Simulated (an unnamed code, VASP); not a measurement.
# TiO2 in two plane-wave programs, part 2 of 2

Aim: how closely do two programs agree when they are given the same cell, functional and k mesh? Of the first pair: The structure shown is the start of the unnamed-code relaxation below; VASP solves that cell, so the two are compared at the walk's first step.

VASP 6.6.1 and the unnamed code.

So far. Step 4 (Differences): The forces differ by 26 meV/Å r.m.s., which is 1.7 % of the r.m.s. force of 1.522 eV/Å (both taken over all components). Where the cell holds vacuum, a pressure given here is an average over it and none of the material.

### Step 6. VASP: single point, LDA, relaxed cell, pair 2

Level of this step: LDA, no spin polarisation; plane waves and PAW (Ti_sv, O) (VASP).

The same cell, functional (in two slightly different forms) and mesh now go to VASP, with its own data sets.

The input, INCAR:

```
SYSTEM = TiO2
PREC = Accurate
ENCUT = 520
EDIFF = 1E-06
NELM = 120
ISMEAR = 0
SIGMA = 0.01
LREAL = .FALSE.
ALGO = Normal
GGA = PW92
NBANDS = 45
LASPH = .TRUE.
LORBIT = 11
LWAVE = .FALSE.
LCHARG = .FALSE.
ISIF = 2
LDIPOL = .TRUE.
IDIPOL = 3
DIPOL = 0.5 0.5 0.652
LVHAR = .TRUE.
GGA_COMPAT = .FALSE.
EFERMI = MIDGAP
NELMDL = -8
KPAR = 2
```

The input, POSCAR:

```
TiO2
1.0
    0.0000000000     -4.8935979316      0.0000000000
   -4.2379801247     -2.4467989658      0.0000000000
    0.0000000000      0.0000000000    -28.7000000000
Ti O
3 6
Direct
    0.3333333333      0.6666666667      0.6515679752
    1.0000000000      0.3333333334      0.6392207553
    0.6666666666      0.0000000000      0.6639151952
    0.6581107717      0.3330989773      0.6126560582
    0.3421235843      0.9914441051      0.6126560582
    0.9997656439      0.6754569177      0.6126560582
    0.6669010227      0.3418892283      0.6904798922
    0.3245430823      0.0002343561      0.6904798922
    0.0085558949      0.6578764157      0.6904798922
```

The input, KPOINTS:

```
Automatic mesh
0
Gamma
6 6 1
0 0 0
```

PAW data sets: Ti_sv and O (LDA family, release 64).

Started as:

```bash
mpirun -np 2 vasp_std
```

Numbers of over 12 decimals in the logs are rounded to 6 here.

The log of the run:

```text
[banner, memory and clock lines left out]
running    2 mpi-ranks, on    1 nodes
[...]
[... a notice as in an earlier step ...]

 LDA part: xc-table for (Slater(with rela. corr.)+PW92), standard interpolation
 POSCAR, INCAR and KPOINTS ok, starting setup
[...]
entering main loop
       N       E                     dE             d eps       ncg     rms          rms(c)
DAV:   1     0.844694486702E+03    0.84469E+03   -0.34054E+04   774   0.131E+03
DAV:   2     0.568032364199E+02   -0.78789E+03   -0.77173E+03   846   0.379E+02
DAV:   3    -0.930631887501E+02   -0.14987E+03   -0.14875E+03   821   0.169E+02
DAV:   4    -0.104932850013E+03   -0.11870E+02   -0.11849E+02  1044   0.489E+01
[...]
DAV:  28    -0.828847344868E+02   -0.78301E-05   -0.33325E-07   437   0.256E-03    0.523E-04
DAV:  29    -0.828847383269E+02   -0.38401E-05   -0.13111E-07   408   0.193E-03    0.572E-04
DAV:  30    -0.828847389899E+02   -0.66293E-06   -0.44388E-08   375   0.803E-04
   1 F= -.82884739E+02 E0= -.82884739E+02  d E =0.000000E+00
```

Parts of OUTCAR (step 6):

```text
  Total        0.8972206      0.8972206      0.4439447      0.0000000      0.0000000      0.0000000
  in kB        2.4151312      2.4151312      1.1950068      0.0000000      0.0000000      0.0000000
  external PRESSURE =       2.0084231 kB  Pullay stress =       0.0000000 kB

 POSITION                                       TOTAL-FORCE (eV/Angst)
 -----------------------------------------------------------------------------------
     -2.82532     -3.26240    -18.70000         0.000000     -0.000000      0.000000
     -1.41266     -0.81560    -18.34564         0.000000     -0.000000     -0.095379
      0.00000     -3.26240    -19.05437         0.000000     -0.000000      0.095379
     -1.41167     -4.03556    -17.58323         0.027494      0.080715      0.099431
     -4.20172     -4.10008    -17.58323         0.056154     -0.064168      0.099431
     -2.86257     -6.54516    -17.58323        -0.083648     -0.016547      0.099431
     -1.44892     -4.10008    -19.81677        -0.056154     -0.064168     -0.099431
     -0.00099     -1.58876    -19.81677        -0.027494      0.080715     -0.099431
     -2.78807     -1.65156    -19.81677         0.083648     -0.016547     -0.099431
 -----------------------------------------------------------------------------------
    total drift:                               -0.000006      0.000005     -0.000101

  FREE ENERGIE OF THE ION-ELECTRON SYSTEM (eV)
  ---------------------------------------------------
  free  energy   TOTEN  =       -82.8847389899 eV

  energy  without entropy=      -82.8847389899  energy(sigma->0) =      -82.88473899

[... 3 further parts left out ...]
[key lines of the parts left out:]
E-fermi :  -5.7367
```

The run ends at a pressure of 0.20 GPa, with forces up to 0.13 eV/Å.

### Step 7. Comparison

What differs besides the data sets and the points named for the pairs above, as far as they apply: fixed occupations in the unnamed code, narrow Gaussian smearing in VASP; the cutoff is 420 eV in the unnamed code and 520 eV in VASP. Total energies have different zeros and are not compared.

Both answers:

```tsv
quantity	unnamed code	VASP	difference
gap on the k mesh (eV)	1.915	1.893	+0.022
```

Forces (eV/Å; atoms numbered as in POSCAR):

```tsv
atom	unnamed code x, y, z	VASP x, y, z
Ti1	0.000, 0.000, 0.000	0.000, 0.000, 0.000
Ti2	0.000, 0.000, 0.000	0.000, 0.000, -0.095
Ti3	0.000, 0.000, 0.000	0.000, 0.000, 0.095
O4	0.000, 0.000, 0.000	0.027, 0.081, 0.099
O5	0.000, 0.000, 0.000	0.056, -0.064, 0.099
O6	0.000, 0.000, 0.000	-0.084, -0.017, 0.099
O7	0.000, 0.000, 0.000	-0.056, -0.064, -0.099
O8	0.000, 0.000, 0.000	-0.027, 0.081, -0.099
O9	0.000, 0.000, 0.000	0.084, -0.017, -0.099
```

The forces differ by 67 meV/Å r.m.s., where the r.m.s. force is 0.000 eV/Å in the unnamed code and 0.067 eV/Å in VASP: the atoms lie near their places of rest in the unnamed code, so a percentage would say little (all taken over all components). A gap on the mesh is an upper bound, since the band edges may lie between its points. Where the cell holds vacuum, a pressure given here is an average over it and none of the material.

### Step 8. The unnamed code: relaxation, LDA

This run makes the geometry at which the two programs are then compared. This pair takes another cell of the material, with 3 atoms against 9 for the pair before.

The structure compared here is the end of the unnamed-code relaxation.

The input, input.yaml:

```yaml
crystal:
  lattice:
    - [2.8240035933, 0.0, 0.0]
    - [-1.4120017967, 2.4456588521, 0.0]
    - [0.0, 0.0, 28.7]
  atoms:
    - { symbol: Ti, position: [0.3333333333, 0.6666666667, 0.3484320557] }
    - { symbol: O, position: [0.7445702503, 0.4112369169, 0.3871158937] }
    - { symbol: O, position: [0.5887630831, 0.2554297497, 0.3097482178] }
  periodic: [true, true, false]
kpoints:
  mp_grid: { grid: [12, 12, 1] }
hamiltonian:
  xc: lda
scf:
  occupations: { method: fixed }
output:
  forces: true
  stress: true
  eigenvalues: true
  write_density: true
  write_potential: true
  elf: true
  volumetric_format: npy
relax:
  adjacent_minimum: "off"
  f_tol: 0.002
  max_steps: 120
  cell: { stress_2d_tol: 0.005 }
```

Started as:

```bash
dft run input.yaml --threads 8 --pin off --max-ram 14336MiB --backend cpu --events-out ev --progress --plain --runs-dir out
```

The log of the run:

```text
[...]
Crystal: 3 atoms, lattice volume = 198.218 Å³
Basis set: ecut = 420 eV, 3899 PW (Γ)
Bands: 16, of which v1, the nominal top of the filled ones, is band 12 counted from 1 (11 counted from 0)
Symmetry: 2 space group operations
[...]
k-points: 43 of 144 (time reversal used)
[...]
--- Relaxed structure (31 steps of the walk, 30 accepted, 7 SCFs on fresh bases) ---
[...]
cell:  # Å, volume = 280.9587 Å³
    - [3.022289, 0.809487, 0]
    - [-0.810109, 3.022123, 0]
    - [0, 0, 28.7]
  atoms:
    - { symbol: Ti, position: [0.388886, 0.611114, 0.348432] }
    - { symbol: O, position: [0.888885, 0.611104, 0.379981] }
    - { symbol: O, position: [0.388896, 0.111115, 0.316883] }
[key lines of the parts left out:]
SCF converged after 7 iterations
Free energy (F): -3564.112918 eV
Fermi energy:    -8.534827 eV
P = ½ c Tr σ = -0.0003 N/m
```

The job ended after 1.7 min (8 threads of Intel Xeon 6975P-C (Granite Rapids), shared host).

### Step 9. VASP: single point, LDA, relaxed cell, pair 3

The same cell, functional (in two slightly different forms) and mesh now go to VASP, with its own data sets.

Edit INCAR of step 6 so:

```diff
@@ -10,3 +10,3 @@
 GGA = PW92
-NBANDS = 45
+NBANDS = 18
 LASPH = .TRUE.
@@ -18,3 +18,3 @@
 IDIPOL = 3
-DIPOL = 0.5 0.5 0.652
+DIPOL = 0.5 0.5 0.348
 LVHAR = .TRUE.
```

The input, POSCAR:

```
TiO2
1.0
    3.0222894007      0.8094867503      0.0000000000
   -0.8101086106      3.0221227738      0.0000000000
    0.0000000000      0.0000000000     28.7000000000
Ti O
1 2
Direct
    0.3888859871      0.6111140129      0.3484320557
    0.8888859871      0.6111140129      0.3799810814
    0.3888859871      0.1111140129      0.3168830300
```

The input, KPOINTS:

```
Automatic mesh
0
Gamma
12 12 1
0 0 0
```

Started as:

```bash
mpirun -np 2 vasp_std
```

The log of the run:

```text
[banner, memory and clock lines left out]
running    2 mpi-ranks, on    1 nodes
[...]
[... a notice as in an earlier step ...]

 LDA part: xc-table for (Slater(with rela. corr.)+PW92), standard interpolation
 POSCAR, INCAR and KPOINTS ok, starting setup
[...]
entering main loop
       N       E                     dE             d eps       ncg     rms          rms(c)
DAV:   1     0.220290980132E+03    0.22029E+03   -0.11112E+04  1908   0.101E+03
DAV:   2     0.401921243930E+01   -0.21627E+03   -0.20844E+03  2172   0.276E+02
DAV:   3    -0.342861334753E+02   -0.38305E+02   -0.38180E+02  2420   0.119E+02
DAV:   4    -0.359577804018E+02   -0.16716E+01   -0.16691E+01  2258   0.240E+01
[...]
DAV:  25    -0.282833303671E+02   -0.36983E-05   -0.11142E-07  1414   0.371E-03    0.910E-04
DAV:  26    -0.282833331787E+02   -0.28116E-05   -0.11374E-07  1396   0.252E-03    0.425E-04
DAV:  27    -0.282833339822E+02   -0.80347E-06   -0.12770E-08  1188   0.101E-03
   1 F= -.28283334E+02 E0= -.28283334E+02  d E =0.000000E+00
```

Parts of OUTCAR (step 9):

```text
  Total        0.3424179      0.3434191      0.1755341      0.0008670      0.0000000      0.0000000
  in kB        1.9526509      1.9583598      1.0009899      0.0049440      0.0000000      0.0000000
  external PRESSURE =       1.6373335 kB  Pullay stress =       0.0000000 kB

 POSITION                                       TOTAL-FORCE (eV/Angst)
 -----------------------------------------------------------------------------------
      0.68026      2.16166     10.00000        -0.000000     -0.000000      0.000000
      2.19140      2.56640     10.90546         0.000000      0.000000      0.126060
      1.08531      0.65060      9.09454         0.000000      0.000000     -0.126060
 -----------------------------------------------------------------------------------
    total drift:                               -0.000117      0.000070      0.000071

  FREE ENERGIE OF THE ION-ELECTRON SYSTEM (eV)
  ---------------------------------------------------
  free  energy   TOTEN  =       -28.2833339822 eV

  energy  without entropy=      -28.2833339822  energy(sigma->0) =      -28.28333398

[... 3 further parts left out ...]
[key lines of the parts left out:]
E-fermi :  -5.4135
```

The run ends at a pressure of 0.16 GPa, with forces up to 0.13 eV/Å.

### Step 10. Comparison

The two programs side by side:

```tsv
quantity	unnamed code	VASP	difference
gap on the k mesh (eV)	3.573	3.548	+0.025
```

Forces (eV/Å; atoms numbered as in POSCAR):

```tsv
atom	unnamed code x, y, z	VASP x, y, z
Ti1	0.000, 0.000, 0.000	0.000, 0.000, 0.000
O2	0.000, 0.000, 0.000	0.000, 0.000, 0.126
O3	0.000, 0.000, 0.000	0.000, 0.000, -0.126
```

The forces differ by 59 meV/Å r.m.s., where the r.m.s. force is 0.000 eV/Å in the unnamed code and 0.059 eV/Å in VASP: the atoms lie near their places of rest in the unnamed code, so a percentage would say little (all taken over all components). A gap on the mesh is an upper bound, since the band edges may lie between its points. Where the cell holds vacuum, a pressure given here is an average over it and none of the material.

### Step 11. Summary of results

| Item | Value |
| --- | --- |
| r.m.s. force difference (single point, LDA, start cell, pair 1) | 1.7 % of the r.m.s. force |
| r.m.s. force difference (single point, LDA, relaxed cell, pair 2) | 67 meV/Å |
| r.m.s. force difference (single point, LDA, relaxed cell, pair 3) | 59 meV/Å |

**Reading.** The r.m.s. force difference is 67 meV/Å (single point, LDA, relaxed cell, pair 2), beyond the 12 meV/Å picked in this series as the mark of a large difference. What causes the difference of the single point, LDA, relaxed cell, pair 2 pair stays open here. What causes the difference of the single point, LDA, relaxed cell, pair 3 pair stays open here. 8 further pairs of this series are not shown here. Such differences can come from data sets, numerical settings and the points named under the comparisons, not from the functional's error against experiment.

[Lines on the potential files, build, host, timing and source positions are cut from VASP's logs without a mark.]

[Logs are printed without paths, hosts, clocks, repeated set-up lines and the standing remarks that a program may print on its own settings, such as how far it seeks lower states.]

[Hosts, paths, dates, database ids (printed as entryN), source tags and the programs' standing remarks are cut or masked in the printed files.]

[VASP runs that did not converge can be left out without a line of their own.]
